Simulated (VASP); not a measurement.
Computed with LDA (Ceperley-Alder, Perdew-Zunger) with spin-orbit coupling, VASP's LDA PAW potentials (set 64) (plane waves; VASP).

A VASP calculation is set up with these files.

### INCAR
```
# general
SYSTEM     = Cu3Au
PREC       = Accurate
ENCUT      = 400   # plane-wave cut-off (eV)
LREAL      = .FALSE.
LASPH      = .TRUE.   # aspherical one-centre terms

# electronic loop
EDIFF      = 1E-6   # SCF stop (eV)
NELM       = 100   # most electronic steps
ALGO       = Normal
LMAXMIX    = 6   # l cut-off of mixed one-centre charges

# smearing
ISMEAR     = 0   # Gaussian
SIGMA      = 0.05

# functional
GGA_COMPAT = .FALSE.

# spin
MAGMOM     = 12*0
LSORBIT    = .TRUE.

# output
LWAVE      = .FALSE.
LCHARG     = .FALSE.
```

**POSCAR**
```
Cu3Au
1
    3.6748065092     0.0000000000    -0.0000000000
    0.0000000000     3.6748065092     0.0000000000
   -0.0000000000     0.0000000000     3.6748065092
Cu Au
3 1
Direct
  0.0000000000   0.5000000000   0.5000000000
  0.5000000000   0.0000000000   0.5000000000
  0.5000000000   0.5000000000   0.0000000000
  0.0000000000   0.0000000000   0.0000000000
```

**KPOINTS**
```
Automatic mesh
0
Gamma
8 8 8
0 0 0
```

File KPOINTS_OPT:
```
k-points along high-symmetry lines
8
Line-mode
Reciprocal
  0.000000   0.000000   0.000000 ! GAMMA
  0.000000   0.500000   0.000000 ! X

  0.000000   0.500000   0.000000 ! X
  0.500000   0.500000   0.000000 ! M

  0.500000   0.500000   0.000000 ! M
  0.000000   0.000000   0.000000 ! GAMMA

  0.000000   0.000000   0.000000 ! GAMMA
  0.500000   0.500000   0.500000 ! R

  0.500000   0.500000   0.500000 ! R
  0.000000   0.500000   0.000000 ! X

  0.500000   0.500000   0.500000 ! R
  0.500000   0.500000   0.000000 ! M
```

POTCAR, in this order: Cu Au (LDA.64 set). Program: vasp_ncl.

Question: What does the run give for the energy per atom (σ→0), band gap (over mesh and band path)?

Answer: 
```json
{
  "energy per atom (σ→0)": "-4.771 eV/atom",
  "band gap (over mesh and band path)": "none (metal, semimetal or under 0.01 eV)"
}
```

File OSZICAR:
```
...
DAV:  12    -0.190858640829E+02    0.38730E-03   -0.10273E-03  5936   0.572E-01    0.103E-01
DAV:  13    -0.190858623760E+02    0.17068E-05   -0.62287E-04  4908   0.259E-01    0.161E-02
DAV:  14    -0.190858649089E+02   -0.25329E-05   -0.36787E-05  4048   0.816E-02    0.141E-02
DAV:  15    -0.190858635540E+02    0.13549E-05   -0.21925E-06  3212   0.214E-02    0.109E-02
DAV:  16    -0.190858629162E+02    0.63778E-06   -0.31158E-06  3856   0.434E-02
   1 F= -.19085863E+02 E0= -.19083983E+02  d E =-.375970E-02  mag=     0.0000    -0.0000    -0.0000
       N       E                     dE             ncg
       N       E                     dE             ncg
```

The compound is Cu3Au in the L1_2 structure. It was relaxed first, which changed the volume by -6 %.
